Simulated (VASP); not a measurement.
Computed with optB86b-vdW, VASP's PBE PAW potentials (set 64) (plane waves; VASP).

Input for VASP

KPOINTS:
```
Automatic mesh
0
Gamma
8 8 8
0 0 0
```

INCAR:
```
AGGAC = 0.0
ALGO = Normal
EDIFF = 1E-7
ENCUT = 520
GGA = MK
ISIF = 2
ISMEAR = 0
LASPH = T
LCHARG = F
LMAXMIX = 4
LREAL = F
LUSE_VDW = T
LWAVE = F
NELM = 100
PARAM1 = 0.1234
PARAM2 = 1.0
PREC = Accurate
SIGMA = 0.05
SYSTEM = MgSe
```

POSCAR:
```
MgSe
2.7091370
  0.0000000000   1.0000001495   1.0000001495
  1.0000001495   0.0000000000   1.0000001495
  1.0000001495   1.0000001495   0.0000000000
Mg Se
1 1
Direct
  0.0000000000   0.0000000000   0.0000000000
  0.5000000000   0.5000000000   0.5000000000
```

POTCAR, in this order: Mg Se (PBE.64 set). Program: vasp_std.

Output

File OSZICAR:
```
       N       E                     dE             d eps       ncg     rms          rms(c)
DAV:   1     0.284561296572E+02    0.28456E+02   -0.37148E+03   472   0.817E+02
DAV:   2    -0.378258516646E+01   -0.32239E+02   -0.31391E+02   568   0.101E+02
DAV:   3    -0.496284895177E+01   -0.11803E+01   -0.11803E+01   544   0.267E+01
DAV:   4    -0.496745599103E+01   -0.46070E-02   -0.46070E-02   736   0.196E+00
DAV:   5    -0.496745870942E+01   -0.27184E-05   -0.27184E-05   584   0.405E-02    0.299E+00
DAV:   6    -0.470413740338E+01    0.26332E+00   -0.57986E-01   496   0.364E+00    0.189E+00
DAV:   7    -0.466713507009E+01    0.37002E-01   -0.23674E-01   584   0.250E+00    0.945E-01
DAV:   8    -0.466838546773E+01   -0.12504E-02   -0.97093E-03   536   0.818E-01    0.222E-01
DAV:   9    -0.466835470118E+01    0.30767E-04   -0.10855E-04   680   0.832E-02    0.139E-01
DAV:  10    -0.466838263001E+01   -0.27929E-04   -0.21268E-04   552   0.860E-02    0.325E-02
DAV:  11    -0.466837485193E+01    0.77781E-05   -0.31615E-05   536   0.288E-02    0.128E-02
DAV:  12    -0.466837502184E+01   -0.16992E-06   -0.34970E-06   568   0.111E-02    0.164E-03
DAV:  13    -0.466837499170E+01    0.30149E-07   -0.24781E-08   424   0.143E-03
   1 F= -.46683750E+01 E0= -.46683750E+01  d E =-.245144E-14
```

**OUTCAR**
```
------------------------ aborting loop because EDIFF is reached ----------------------------------------
  FORCE on cell =-STRESS in cart. coord.  units (eV):
  Direction    XX          YY          ZZ          XY          YZ          ZX
  --------------------------------------------------------------------------------------
  Total        0.5184263      0.5184263      0.5184263     -0.0000000     -0.0000000     -0.0000000
  in kB       20.8869267     20.8869267     20.8869267     -0.0000000     -0.0000000     -0.0000000
  external PRESSURE =      20.8869267 kB  Pullay stress =       0.0000000 kB
  volume of cell :       39.77
      direct lattice vectors                 reciprocal lattice vectors
     0.000000000  2.709137405  2.709137405    -0.184560591  0.184560591  0.184560591
     2.709137405  0.000000000  2.709137405     0.184560591 -0.184560591  0.184560591
     2.709137405  2.709137405  0.000000000     0.184560591  0.184560591 -0.184560591
 POSITION                                       TOTAL-FORCE (eV/Angst)
 -----------------------------------------------------------------------------------
      0.00000      0.00000      0.00000         0.000000     -0.000000      0.000000
      2.70914      2.70914      2.70914        -0.000000      0.000000     -0.000000
 -----------------------------------------------------------------------------------
    total drift:                                0.000000      0.000000      0.000000
  FREE ENERGIE OF THE ION-ELECTRON SYSTEM (eV)
  ---------------------------------------------------
  free  energy   TOTEN  =        -4.6683749917 eV

  energy  without entropy=       -4.6683749917  energy(sigma->0) =       -4.66837499
```
(Selected blocks of OUTCAR.)

The compound is MgSe in the rock salt structure. This cell is one point of a volume scan, at 0.97 of the reference volume.
